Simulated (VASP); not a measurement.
Computed with PBE GGA with D3 dispersion (zero damping), VASP's PBE PAW potentials (set 64) (plane waves; VASP).

Input for VASP

POSCAR:
```
C
1
    1.2339552410    -2.1372726737     0.0000000000
    1.2339552410     2.1372726737    -0.0000000000
    0.0000000000    -0.0000000000     6.7852808629
C
4
Direct
  0.0000000000   0.0000000000   0.2500000000
  0.0000000000   0.0000000000   0.7500000000
  0.3333330000   0.6666670000   0.2500000000
  0.6666670000   0.3333330000   0.7500000000
```

KPOINTS:
```
Automatic mesh
0
Gamma
9 9 3
0 0 0
```

**INCAR**
```
! general
SYSTEM=C
PREC  =Accurate
ENCUT =520
LREAL =.False.
LASPH =.True.

! electronic loop
EDIFF =1E-6
NELM  =100
ALGO  =Normal

! smearing
ISMEAR=0
SIGMA =0.05

! functional
GGA   =PE
IVDW  =11

! ions
IBRION=2
NSW   =60
ISIF  =3
EDIFFG=-0.02

! output
LWAVE =.False.
LCHARG=.False.
```

POTCAR, in this order: C (PBE.64 set). Program: vasp_std.

Output

### OSZICAR
```
       N       E                     dE             d eps       ncg     rms          rms(c)
DAV:   1     0.529159236303E+02    0.52916E+02   -0.83342E+03   576   0.123E+03
DAV:   2    -0.352005505584E+02   -0.88116E+02   -0.83202E+02   856   0.232E+02
DAV:   3    -0.391332437873E+02   -0.39327E+01   -0.38955E+01   748   0.497E+01
DAV:   4    -0.391788378889E+02   -0.45594E-01   -0.45561E-01   708   0.643E+00
DAV:   5    -0.391798263817E+02   -0.98849E-03   -0.98837E-03   724   0.924E-01    0.889E+00
DAV:   6    -0.373958596233E+02    0.17840E+01   -0.17653E+00   668   0.921E+00    0.521E+00
DAV:   7    -0.368274036684E+02    0.56846E+00   -0.19595E+00   676   0.981E+00    0.139E+00
DAV:   8    -0.368348625313E+02   -0.74589E-02   -0.59969E-02   632   0.168E+00    0.994E-02
DAV:   9    -0.368348322169E+02    0.30314E-04   -0.10854E-03   740   0.281E-01    0.576E-02
DAV:  10    -0.368350282124E+02   -0.19600E-03   -0.20621E-04   676   0.125E-01    0.218E-02
DAV:  11    -0.368350356591E+02   -0.74466E-05   -0.86357E-06   728   0.254E-02    0.476E-03
DAV:  12    -0.368350365873E+02   -0.92825E-06   -0.71020E-07   492   0.790E-03
   1 F= -.37212638E+02 E0= -.37211971E+02  d E =-.372126E+02
       N       E                     dE             d eps       ncg     rms          rms(c)
DAV:   1    -0.368358638548E+02   -0.82820E-03   -0.21728E-02   592   0.133E+00    0.867E-02
DAV:   2    -0.368355964995E+02    0.26736E-03   -0.42455E-04   732   0.162E-01    0.548E-02
DAV:   3    -0.368354600063E+02    0.13649E-03   -0.38668E-04   700   0.138E-01    0.112E-02
DAV:   4    -0.368354591194E+02    0.88689E-06   -0.14661E-05   676   0.286E-02    0.503E-03
DAV:   5    -0.368354592203E+02   -0.10084E-06   -0.82573E-07   508   0.892E-03
   2 F= -.37212571E+02 E0= -.37211902E+02  d E =0.674099E-04
       N       E                     dE             d eps       ncg     rms          rms(c)
DAV:   1    -0.368354682328E+02   -0.91133E-05   -0.71528E-03   592   0.764E-01    0.500E-02
DAV:   2    -0.368353783267E+02    0.89906E-04   -0.14094E-04   724   0.930E-02    0.316E-02
DAV:   3    -0.368353308892E+02    0.47438E-04   -0.12680E-04   688   0.789E-02    0.642E-03
DAV:   4    -0.368353308246E+02    0.64590E-07   -0.48277E-06   672   0.164E-02
   3 F= -.37212727E+02 E0= -.37212059E+02  d E =-.887517E-04
       N       E                     dE             d eps       ncg     rms          rms(c)
DAV:   1    -0.368365900078E+02   -0.12591E-02   -0.11851E-02   600   0.893E-01    0.724E-02
DAV:   2    -0.368363592408E+02    0.23077E-03   -0.30124E-04   616   0.135E-01    0.390E-02
DAV:   3    -0.368362640171E+02    0.95224E-04   -0.30524E-04   676   0.120E-01    0.101E-02
DAV:   4    -0.368362642456E+02   -0.22851E-06   -0.57421E-06   636   0.192E-02
   4 F= -.37212869E+02 E0= -.37212201E+02  d E =-.142664E-03
```

OUTCAR:
```
------------------------ aborting loop because EDIFF is reached ----------------------------------------
 Edisp (eV)   -0.37661
  FORCE on cell =-STRESS in cart. coord.  units (eV):
  Direction    XX          YY          ZZ          XY          YZ          ZX
  --------------------------------------------------------------------------------------
  Total       0.03356     0.03356     0.07732    -0.00000     0.00000     0.00000
  in kB       1.50078     1.50078     3.45791    -0.00000     0.00000     0.00000
  external pressure =        2.15 kB  Pullay stress =        0.00 kB
  volume of cell :       35.83
      direct lattice vectors                 reciprocal lattice vectors
     1.233318758 -2.136170254  0.000000000     0.405410196 -0.234063741  0.000000000
     1.233318758  2.136170254  0.000000000     0.405410196  0.234063741  0.000000000
     0.000000000  0.000000000  6.799184309    -0.000000000  0.000000000  0.147076466
 POSITION                                       TOTAL-FORCE (eV/Angst)
 -----------------------------------------------------------------------------------
      1.23332     -2.13617      1.69980        -0.000000     -0.000000      0.000000
      1.23332      2.13617      5.09939         0.000000      0.000000     -0.000000
      1.23332      0.71206      1.69980         0.000000     -0.000000      0.000000
      1.23332     -0.71206      5.09939        -0.000000      0.000000     -0.000000
 -----------------------------------------------------------------------------------
    total drift:                                0.000000     -0.000000      0.000000
  FREE ENERGIE OF THE ION-ELECTRON SYSTEM (eV)
  ---------------------------------------------------
  free  energy   TOTEN  =       -37.2128694308 eV

  energy  without entropy=      -37.2115316187  energy(sigma->0) =      -37.21220052

 reached required accuracy - stopping structural energy minimisation
```
(Selected blocks of OUTCAR.)

File CONTCAR:
```
C
   1.00000000000000
     1.2333187580329619   -2.1361702536341403    0.0000000000000000
     1.2333187580329619    2.1361702536341403    0.0000000000000000
     0.0000000000000000    0.0000000000000000    6.7991843087615518
  C
     4
Direct
     1.0000000000000000    0.0000000000000000    0.2500000000000000
     0.0000000000000000    1.0000000000000000    0.7500000000000000
     0.3333330000000032    0.6666669999999968    0.2500000000000000
     0.6666669999999968    0.3333330000000032    0.7500000000000000
```

File OUTCAR:
```
 val. band max:        4.5327868397   @ k =   0.3333   0.3333   0.0000

 cond. band min:       4.5542352164   @ k =   0.3333   0.3333   0.3333


 Fermi energy:         4.5471842294

 k-point     1 :       0.0000    0.0000    0.0000
  band No.  band energies     occupation
      1     -15.0735      2.00000
      2     -14.8025      2.00000
      3      -3.8955      2.00000
      4      -2.0557      2.00000
      5       1.5299      2.00000
      6       1.5299      2.00000
      7       1.5459      2.00000
      8       1.5460      2.00000
      9       8.7360      0.00000
     10      12.8588      0.00000
     11      12.8592      0.00000
     12      12.9051      0.00000

 k-point     2 :       0.1111   -0.0000    0.0000
  band No.  band energies     occupation
      1     -14.7796      2.00000
      2     -14.5135      2.00000
      3      -3.5393      2.00000
      4      -1.7218      2.00000
      5       0.4035      2.00000
      6       0.4415      2.00000
      7       0.9522      2.00000
      8       0.9810      2.00000
      9       9.0934      0.00000
     10      12.9108      0.00000
     11      13.0121      0.00000
     12      14.0720      0.00000

 k-point     3 :       0.2222    0.0000    0.0000
  band No.  band energies     occupation
      1     -13.9040      2.00000
      2     -13.6525      2.00000
      3      -2.4854      2.00000
      4      -2.1643      2.00000
      5      -2.0865      2.00000
      6      -0.7424      2.00000
      7      -0.2056      2.00000
      8      -0.1652      2.00000
      9      10.1650      0.00000
     10      12.2945      0.00000
     11      12.6089      0.00000
     12      12.8310      0.00000

 k-point     4 :       0.3333    0.0000    0.0000
  band No.  band energies     occupation
      1     -12.4680      2.00000
      2     -12.2401      2.00000
      3      -5.1126      2.00000
      4      -4.9932      2.00000
      5      -1.2257      2.00000
      6      -1.1796      2.00000
...
```

The compound is C in the graphite structure. This run relaxes it, but stops with 3.5 kB of stress left along c. The layers are only weakly bound, so the final c isn't yet this level's equilibrium value. Symmetry was kept, so distortions that lower it aren't found. The k-mesh is coarse (spacing up to 0.33 per Å, 2π included), so the numbers may not be converged in it. The start is the result of an earlier pass.
